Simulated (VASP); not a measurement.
TiMoSe3:

```xyz
5
Lattice="4.5467 0.0000 0.0000 0.0000 4.6933 0.0000 0.0000 0.0000 4.9409" Properties=species:S:1:pos:R:3 pbc="T T T"
Ti    2.2733    2.3467    2.4705
Mo    0.0000    0.0000    0.0000
Se    0.0000    2.3467    2.4705
Se    2.2733    2.3467    0.0000
Se    2.2733    0.0000    2.4705
```

The cell was built by a generator and needn't be a form met in nature.

```yaml
Program: VASP 6.6.1
Task: relaxation of cell and atoms
Functional: PBE
Potentials_or_basis: VASP PAW PBE potentials, release 64 (Ti_sv, Mo_sv, Se)
Cutoff: 520 eV
k_mesh: 3 × 3 × 3
Occupations: gaussian, width 0.15 eV
Spin: no spin polarisation
```

At the start: pressure 6.2 GPa; volume 21.09 Å³/atom.

Question: Where does the relaxation end?

Answer: Over 4 steps the energy falls by 54.9 meV/atom and the volume is 22.43 Å³/atom (+6.4 %); space group Pm-3m (No. 221, to 0.05 Å).

The path:
| step | energy change (eV) | largest force (eV/Å) | pressure (GPa) | volume (Å³) |
| --- | --- | --- | --- | --- |
| 1 | 0.0000 | 0.0000 | 6.22 | 105.43 |
| 2 | -0.2025 | 0.0000 | -3.41 | 118.25 |
| 3 | -0.2503 | 0.0000 | -1.08 | 113.89 |
| 4 | -0.2745 | 0.0000 | -0.04 | 112.17 |

Final structure:
```
Ti Mo Se
1.0
     4.81059    0.00000    0.00000
     0.00000    4.81424    0.00000
     0.00000    0.00000    4.84336
Ti Mo Se
1 1 3
Direct
  0.50000 0.50000 0.50000
  0.00000 0.00000 0.00000
  0.00000 0.50000 0.50000
  0.50000 0.50000 0.00000
  0.50000 0.00000 0.50000
```

Caveat: the k mesh is coarse (spacing up to 0.46 Å⁻¹), so the values aren't converged; the relaxation stopped at a loose force limit of 0.08 eV/Å, so its end isn't a converged minimum.

Timing: the PBE cell relaxation behind this (5 atoms in its input) took 70 s of wall time on one MPI rank of Intel Xeon Platinum 8375C (Ice Lake). Launch command: `mpirun -np 1 vasp_std > vasp.out`. The host was shared with other jobs, which can slow a run.
